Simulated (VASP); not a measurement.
# CsPbCl3 (R32) in VASP: single point with PBEsol

Aim: the single point of CsPbCl3 with PBEsol.

Program: VASP 6.6.1. These are calculated values, not measurements. Logs are shortened: lines on timing, memory, paths and dates and some standing lists are left out, and cuts for length are marked.

### 1 The cell of the first run

Symmetry: R32, No. 155, trigonal system. Conventional cell: a = 7.956 Å, b = 7.956 Å, c = 9.744 Å, α = 90.00°, β = 90.00°, γ = 120.00°. Within 4.9 Å of Cs (site symmetry 32) lie 12 Cl at 3.76 to 4.20 Å and 8 Pb at 4.87 Å. Within 3.7 Å of Pb (site symmetry 32) lie 6 Cl at 2.82 Å. Cl (site symmetry 2) has 2 Pb at 2.82 Å and 1 Cs at 3.76 Å and 2 Cl at 3.77 Å within 3.8 Å.

### 2 Single point, PBEsol

The input, INCAR:

```
ALGO = Normal
EDIFF = 1E-6
ENCUT = 520
GGA = PS
ISIF = 2
ISMEAR = 0
LASPH = T
LCHARG = F
LREAL = F
LWAVE = F
NBANDS = 30
NELM = 100
PREC = Accurate
SIGMA = 0.02
```

The input, KPOINTS:

```
k-points
0
Gamma
  4 4 4
```

The input, POSCAR:

```
CsPbCl3
1.0
    5.6255042697      0.0000000000      0.0000000000
    0.0000000000      5.6255042697      0.0000000000
    0.0000000000      0.0000000000      5.6255042697
Cs Pb Cl
1 1 3
Direct
    0.0000000000      0.0000000000      0.0000000000
    0.5000000000      0.5000000000      0.5000000000
    0.5276532528      0.5276532528      0.0000000000
    0.4723467472      0.0000000000      0.4723467472
    0.0000000000      0.4723467472      0.5276532528
```

Potentials or basis: VASP PAW PBE potentials, release 64 (Cs_sv, Pb_d, Cl).

Run with:

```sh
> cat potpaw_PBE.64/Cs_sv/POTCAR potpaw_PBE.64/Pb_d/POTCAR potpaw_PBE.64/Cl/POTCAR > POTCAR
> mpirun -np 1 vasp_std > vasp.out
```

OUTCAR:

```text
EDIFF = 1E-6
   ENCUT = 520
   GGA = PS
   ISIF = 2
   ISMEAR = 0
   LASPH = T
   LREAL = F
   NELM = 100
   PREC = Accurate

 ion  position               nearest neighbor table
   1  0.000  0.000  0.000-
   2  0.500  0.500  0.500-   3 2.82   4 2.82   5 2.82   3 2.82   4 2.82   5 2.82
   3  0.528  0.528  0.000-   2 2.82   2 2.82
   4  0.472  0.000  0.472-   2 2.82   2 2.82
   5  0.000  0.472  0.528-   2 2.82   2 2.82

  LATTYP: Found a simple cubic cell.
 ALAT       =     5.6255042697

  Lattice vectors:

 A1 = (   5.6255042697,   0.0000000000,   0.0000000000)
 A2 = (   0.0000000000,   5.6255042697,   0.0000000000)
 A3 = (   0.0000000000,   0.0000000000,   5.6255042697)

Analysis of symmetry for initial positions (statically):
=====================================================================
 Subroutine PRICEL returns:
 Original cell was already a primitive cell.

 Routine SETGRP: Setting up the symmetry group for a
 simple cubic supercell.

 Subroutine GETGRP returns: Found  6 space group operations
 (whereof  6 operations were pure point group operations)
 out of a pool of 48 trial point group operations.

The static configuration has the point symmetry D_3 .

Analysis of symmetry for dynamics (positions and initial velocities):
=====================================================================
 Subroutine PRICEL returns:
 Original cell was already a primitive cell.

 Routine SETGRP: Setting up the symmetry group for a
 simple cubic supercell.

 Subroutine GETGRP returns: Found  6 space group operations
 (whereof  6 operations were pure point group operations)
 out of a pool of 48 trial point group operations.

The dynamic configuration has the point symmetry D_3 .

 Subroutine INISYM returns: Found  6 space group operations
 (whereof  6 operations are pure point group operations),
 and found     1 'primitive' translations

----------------------------------------------------------------------------------------

                                     Primitive cell

  volume of cell :     178.0264

  direct lattice vectors                    reciprocal lattice vectors
     5.625504270  0.000000000  0.000000000     0.177761842  0.000000000  0.000000000
     0.000000000  5.625504270  0.000000000     0.000000000  0.177761842  0.000000000
     0.000000000  0.000000000  5.625504270     0.000000000  0.000000000  0.177761842

  length of vectors
     5.625504270  5.625504270  5.625504270     0.177761842  0.177761842  0.177761842

  position of ions in fractional coordinates (direct lattice)
     0.000000000  0.000000000  0.000000000
     0.500000000  0.500000000  0.500000000
     0.527653253  0.527653253  0.000000000
     0.472346747  0.000000000  0.472346747
     0.000000000  0.472346747  0.527653253

  ion indices of the primitive-cell ions
   primitive index   ion index
                 1           1
                 2           2
                 3           3
                 4           4
                 5           5

----------------------------------------------------------------------------------------

 KPOINTS: k-points

Automatic generation of k-mesh.
 Grid dimensions read from file:
 generate k-points for:    4    4    4

 Generating k-lattice:

  Cartesian coordinates                     Fractional coordinates (reciprocal lattice)
     0.044440460  0.000000000  0.000000000     0.250000000  0.000000000  0.000000000
     0.000000000  0.044440460  0.000000000     0.000000000  0.250000000  0.000000000
     0.000000000  0.000000000  0.044440460     0.000000000  0.000000000  0.250000000

  Length of vectors
     0.044440460  0.044440460  0.044440460

  Shift w.r.t. Gamma in fractional coordinates (k-lattice)
     0.000000000  0.000000000  0.000000000

 Subroutine IBZKPT returns following result:
 ===========================================

 Found     13 irreducible k-points:

 Following reciprocal coordinates:
            Coordinates               Weight
  0.000000  0.000000  0.000000      1.000000
  0.250000  0.000000  0.000000      6.000000
  0.500000  0.000000  0.000000      3.000000
  0.250000  0.250000  0.000000      6.000000
  0.000000  0.250000  0.250000      6.000000
  0.500000  0.250000  0.000000     12.000000
  0.500000  0.500000  0.000000      3.000000
  0.250000  0.250000  0.250000      6.000000
 -0.250000  0.250000  0.250000      2.000000
  0.500000  0.250000  0.250000      6.000000
  0.250000  0.500000  0.250000      6.000000
  0.500000  0.500000  0.250000      6.000000
  0.500000  0.500000  0.500000      1.000000
   k-points           NKPTS =     13   k-points in BZ     NKDIM =     13   number of bands    NBANDS=     30
   number of dos      NEDOS =    301   number of ions     NIONS =      5
   total plane-waves  NPLWV =  74088
   dimension x,y,z NGX =    42 NGY =   42 NGZ =   42
   dimension x,y,z NGXF=    84 NGYF=   84 NGZF=   84
   ions per type =               1   1   3
   NGX,Y,Z   is equivalent  to a cutoff of  12.41, 12.41, 12.41 a.u.
   NGXF,Y,Z  is equivalent  to a cutoff of  24.82, 24.82, 24.82 a.u.
 SYSTEM =  unknown system
   PREC   = accura    normal or accurate (medium, high low for compatibility)
   ISTART =      0    job   : 0-new  1-cont  2-samecut
   ICHARG =      2    charge: 1-file 2-atom 10-const
   ISPIN  =      1    spin polarized calculation?
   LNONCOLLINEAR =      F non collinear calculations
   LSORBIT =      F    spin-orbit coupling
   LASPH  =      T    aspherical Exc in radial PAW
   ENCUT  =  520.0 eV  38.22 Ry    6.18 a.u.  10.46 10.46 10.46*2*pi/ulx,y,z
   NELM   =    100;   NELMIN=  2; NELMDL= -5     # of ELM steps
   EDIFF  = 0.1E-05   stopping-criterion for ELM
   LREAL  =      F    real-space projection
   EDIFFG = 0.1E-04   stopping-criterion for IOM
   NSW    =      0    number of steps for IOM
   IBRION =     -1    ionic relax: 0-MD 1-quasi-New 2-CG
   NFREE  =      0    steps in history (QN), initial steepest desc. (CG)
   ISIF   =      2    stress and relaxation
   ISYM   =      2    0-nonsym 1-usesym 2-fastsym
   POTIM  = 0.5000    time-step for ionic-motion
   TEBEG  =    0.0;   TEEND  =   0.0 temperature during run
   PSTRESS=    0.0 pullay stress
   NELECT =      44.0000    total number of electrons
   NUPDOWN=      -1.0000    fix difference up-down
   EMIN   =  10.00;   EMAX   =-10.00  energy-range for DOS
   EFERMI =   0.00;   METHOD = LEGACY
   ISMEAR =     0;   SIGMA  =   0.02  broadening in eV -4-tet -1-fermi 0-gaus
   EFERMI_NEDOS =   21; number of points for ismear=-14 and -15
   IALGO  =     38    algorithm
   IMIX   =      4    mixing-type and parameters
     AMIX     =   0.40;   BMIX     =  1.00
     AMIX_MAG =   1.60;   BMIX_MAG =  1.00
  volume/ion in A,a.u.               =      35.61       240.28
  Fermi-wavevector in a.u.,A,eV,Ry     =   1.027380  1.941466 14.361069  1.055509
  Thomas-Fermi vector in A             =   2.161321
   LORBIT       =      0    0 simple, 1 ext, 2 COOP (PROOUT), +10 PAW based schemes
   GGA     = PS    functional components
   LHFCALC =     F    Hartree Fock is set to
   AEXX    =    0.0000 exact exchange contribution
   IVDW    =     0    specifies the selected vdW correction
   LEPSILON=     F    determine dielectric tensor
   LRPA    =     F    only Hartree local field effects (RPA)
 non-spin polarized calculation
 Gauss-broadening in eV      SIGMA  =   0.02
  energy-cutoff  :      520.00
  volume of cell :      178.03
 maximum number of plane-waves:      4828
 NGX is ok and might be reduce to    42
   NGX = 21   NGY = 21   NGZ = 21

 number of electron      44.0000013 magnetization

 Free energy of the ion-electron system (eV)
  ---------------------------------------------------
  ext. energy  EPLUGINS =         0.00000000
  ---------------------------------------------------
  free energy    TOTEN  =       -18.35774502 eV

  energy without entropy =      -18.35774502  energy(sigma->0) =      -18.35774502

 E-fermi :   1.5682     XC(G=0):  -7.9562

 val. band max:        1.4513406335   @ k =   0.5000   0.5000   0.5000
 cond. band min:       3.4299681300   @ k =   0.5000   0.5000   0.5000
 fundamental gap:      1.9786274965
 Fermi energy:         1.5682499809

 k-point     1 :       0.0000    0.0000    0.0000
  band No.  band energies     occupation
      1     -19.6789      2.00000
      2     -15.1688      2.00000
      3     -15.1688      2.00000
      4     -14.9495      2.00000
      5     -14.9495      2.00000
      6     -14.9483      2.00000
[... 22 lines left out ...]
     29       7.4886      0.00000
     30       7.5042      0.00000

 k-point     2 :       0.2500    0.0000    0.0000
  band No.  band energies     occupation
      1     -19.6778      2.00000
      2     -15.1687      2.00000
      3     -15.1226      2.00000
      4     -14.9510      2.00000
      5     -14.9498      2.00000
      6     -14.9487      2.00000
[... 22 lines left out ...]
     29       7.1625      0.00000
     30       7.6919      0.00000

 k-point     3 :       0.5000    0.0000    0.0000
  band No.  band energies     occupation
      1     -19.6767      2.00000
      2     -15.1686      2.00000
      3     -15.0741      2.00000
      4     -14.9532      2.00000
      5     -14.9504      2.00000
      6     -14.9489      2.00000
[... 22 lines left out ...]
     29       7.3051      0.00000
     30       8.3385      0.00000

 k-point     4 :       0.2500    0.2500    0.0000
  band No.  band energies     occupation
      1     -19.6768      2.00000
      2     -15.1466      2.00000
      3     -15.0958      2.00000
      4     -14.9523      2.00000
      5     -14.9504      2.00000
      6     -14.9492      2.00000
[... 22 lines left out ...]
     29       7.3344      0.00000
     30       7.7061      0.00000

 k-point     5 :       0.0000    0.2500    0.2500
  band No.  band energies     occupation
      1     -19.6768      2.00000
      2     -15.1465      2.00000
      3     -15.0964      2.00000
      4     -14.9514      2.00000
      5     -14.9507      2.00000
      6     -14.9492      2.00000
[... 22 lines left out ...]
     29       7.4261      0.00000
     30       7.8550      0.00000

 k-point     6 :       0.5000    0.2500    0.0000
  band No.  band energies     occupation
      1     -19.6758      2.00000
      2     -15.1406      2.00000
      3     -15.0507      2.00000
      4     -14.9538      2.00000
      5     -14.9510      2.00000
      6     -14.9495      2.00000
[... 22 lines left out ...]
     29       7.5927      0.00000
     30       7.9143      0.00000

 k-point     7 :       0.5000    0.5000    0.0000
  band No.  band energies     occupation
      1     -19.6749      2.00000
      2     -15.1252      2.00000
      3     -15.0108      2.00000
      4     -14.9553      2.00000
      5     -14.9520      2.00000
      6     -14.9501      2.00000
[... 22 lines left out ...]
     29       7.7949      0.00000
     30       7.8086      0.00000

 k-point     8 :       0.2500    0.2500    0.2500
  band No.  band energies     occupation
      1     -19.6759      2.00000
      2     -15.0967      2.00000
      3     -15.0952      2.00000
      4     -14.9526      2.00000
      5     -14.9515      2.00000
      6     -14.9497      2.00000
[... 22 lines left out ...]
     29       7.7041      0.00000
     30       7.8515      0.00000

 k-point     9 :      -0.2500    0.2500    0.2500
  band No.  band energies     occupation
      1     -19.6759      2.00000
      2     -15.0982      2.00000
      3     -15.0946      2.00000
      4     -14.9516      2.00000
      5     -14.9515      2.00000
      6     -14.9497      2.00000
[... 22 lines left out ...]
     29       7.5021      0.00000
     30       7.9939      0.00000

 k-point    10 :       0.5000    0.2500    0.2500
  band No.  band energies     occupation
      1     -19.6750      2.00000
      2     -15.0963      2.00000
      3     -15.0421      2.00000
      4     -14.9543      2.00000
      5     -14.9518      2.00000
      6     -14.9501      2.00000
[... 22 lines left out ...]
     29       7.7366      0.00000
     30       7.7885      0.00000

 k-point    11 :       0.2500    0.5000    0.2500
  band No.  band energies     occupation
      1     -19.6750      2.00000
      2     -15.0956      2.00000
      3     -15.0425      2.00000
      4     -14.9540      2.00000
      5     -14.9523      2.00000
      6     -14.9501      2.00000
[... 22 lines left out ...]
     29       7.7096      0.00000
     30       7.7933      0.00000

 k-point    12 :       0.5000    0.5000    0.2500
  band No.  band energies     occupation
      1     -19.6741      2.00000
      2     -15.0704      2.00000
      3     -15.0108      2.00000
      4     -14.9555      2.00000
      5     -14.9533      2.00000
      6     -14.9506      2.00000
[... 22 lines left out ...]
     29       7.3950      0.00000
     30       7.8194      0.00000

 k-point    13 :       0.5000    0.5000    0.5000
  band No.  band energies     occupation
      1     -19.6733      2.00000
      2     -15.0107      2.00000
      3     -15.0107      2.00000
      4     -14.9557      2.00000
      5     -14.9557      2.00000
      6     -14.9511      2.00000
[... 22 lines left out ...]
     29       7.1940      0.00000
     30       8.3671      0.00000

------------------------ aborting loop because EDIFF is reached ----------------------------------------

  FORCE on cell =-STRESS in cart. coord.  units (eV):
  Direction    XX          YY          ZZ          XY          YZ          ZX
  --------------------------------------------------------------------------------------
  -------------------------------------------------------------------------------------
  Total       -0.1504488     -0.1504488     -0.1504488     -0.0441765      0.0441765     -0.0441765
  in kB       -1.3539885     -1.3539885     -1.3539885     -0.3975732      0.3975732     -0.3975732
  external PRESSURE =      -1.3539885 kB  Pullay stress =       0.0000000 kB

 VOLUME and BASIS-vectors are now :
 -----------------------------------------------------------------------------
  energy-cutoff  :      520.00
  volume of cell :      178.03
      direct lattice vectors                 reciprocal lattice vectors
     5.625504270  0.000000000  0.000000000     0.177761842  0.000000000  0.000000000
     0.000000000  5.625504270  0.000000000     0.000000000  0.177761842  0.000000000
     0.000000000  0.000000000  5.625504270     0.000000000  0.000000000  0.177761842

 POSITION                                       TOTAL-FORCE (eV/Angst)
 -----------------------------------------------------------------------------------
      0.00000      0.00000      0.00000        -0.000000      0.000000      0.000000
      2.81275      2.81275      2.81275        -0.000000      0.000000     -0.000000
      2.96832      2.96832      0.00000        -0.009477     -0.009477     -0.000000
      2.65719      0.00000      2.65719         0.009477      0.000000      0.009477
      0.00000      2.65719      2.96832        -0.000000      0.009477     -0.009477
 -----------------------------------------------------------------------------------
    total drift:                               -0.000000     -0.000000     -0.000000

  FREE ENERGIE OF THE ION-ELECTRON SYSTEM (eV)
  ---------------------------------------------------
  free  energy   TOTEN  =       -18.3577450177 eV

  energy  without entropy=      -18.3577450177  energy(sigma->0) =      -18.35774502
```

It took 38 s on 1 thread of Intel Xeon 6975P-C (Granite Rapids), shared host; peak memory 0.28 GiB.

Results:

```yaml
Free_energy: -18.3577 eV
Pressure: -0.1 GPa
Largest_force: 0.013 eV/Å
Band_gap_on_the_k_mesh: 1.98 eV
```

Forces in eV/Å, atoms in the order of the input:
```
Cs   0.000  0.000  0.000
Pb   0.000  0.000  0.000
Cl  -0.009 -0.009  0.000
Cl   0.009  0.000  0.009
Cl   0.000  0.009 -0.009
```

Levels at points of the mesh, in eV from the valence-band top:
| k point | band 18 | band 19 | band 20 | band 21 | band 22 | band 23 | band 24 | band 25 | band 26 | band 27 |
| --- | --- | --- | --- | --- | --- | --- | --- | --- | --- | --- |
| (0.00, 0.00, 0.00) | -2.43 | -2.41 | -2.35 | -2.35 | -2.26 | 3.42 | 4.41 | 4.41 | 5.27 | 5.27 |
| (0.50, 0.00, 0.00) | -2.56 | -2.46 | -2.40 | -2.38 | -1.53 | 3.02 | 4.80 | 5.08 | 5.29 | 5.31 |
| (0.50, 0.50, 0.00) | -2.64 | -2.58 | -2.46 | -2.01 | -0.77 | 2.57 | 2.58 | 4.87 | 5.49 | 5.85 |
| (0.50, 0.50, 0.50) | -2.58 | -2.08 | -1.99 | -1.99 | 0.00 | 1.98 | 2.05 | 2.05 | 5.28 | 5.68 |

Caveat: the PAW data sets were made with another functional, which shifts forces and pressure a little; spin-orbit coupling is left out, which moves the levels of the heavy elements.
